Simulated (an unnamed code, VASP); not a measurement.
# Al5Cl: VASP beside the unnamed code

```
Al Cl
1.0
     0.00000    3.57199    3.57199
     3.57199    0.00000    3.57199
     3.57199    3.57199    0.00000
Al Cl
5 1
Cartesian
  4.4650 2.6790 2.6790
  4.4650 4.4650 4.4650
  2.6790 4.4650 2.6790
  2.6790 2.6790 4.4650
  1.7860 1.7860 1.7860
  0.0000 0.0000 0.0000
```

Change from the starting cell: species swapped into the TmCu5 type (F-43m, No. 216).

Alike in both runs: task relaxation of cell and atoms; functional PBE; k mesh 4 × 4 × 4; occupations gaussian, width 0.1 eV; no spin polarisation.

|  | VASP | unnamed code |
| --- | --- | --- |
| version | VASP 6.6.1 | unnamed code |
| potentials or method | VASP PAW PBE potentials, release 64 (Al, Cl) | scalar-relativistic, plane waves, PAW |
| plane-wave cutoff (eV) | 600 | 420 |
| valence electrons in the cell | 22 | 22 |

```tsv
	VASP	unnamed code	unnamed code less VASP
gap on the k mesh at the Fermi level, each at its own relaxed structure (eV)	none	none	-
relaxed volume (Å³/atom)	19.49	19.56	+0.067
relaxed cell length with the largest relative difference (Å)	5.489	5.495	+0.0063
energy change over the relaxation (meV/atom)	-241	-241	-0.6
```

A gap of «none» marks a metal or a gap that the smearing closes.

Caveats: the k mesh is coarse (spacing up to 0.38 Å⁻¹), so the values aren't converged; the volume moved by over 15 % (VASP); the bands computed are all filled at some k points, so no gap is given.

Cost of the runs:

|  | VASP | unnamed code |
| --- | --- | --- |
| wall time | not given | 25 s |
| run on | 1 core | 1 thread |
| processor | Intel Xeon 6975P-C (Granite Rapids) | Intel Xeon at 2.5 GHz (Skylake/Cascade Lake) |
| launch command | `mpirun -np 1 vasp_std > vasp.out` | `dft run input.yaml --threads 1 --pin off --max-ram 2560MiB --backend cpu --events-out ev --progress --plain --runs-dir out` |

Each time is that of a single run on a host shared with other jobs, which can slow it. The unnamed code's time covers its whole relaxation, of 7 steps. The unnamed code was a development build.
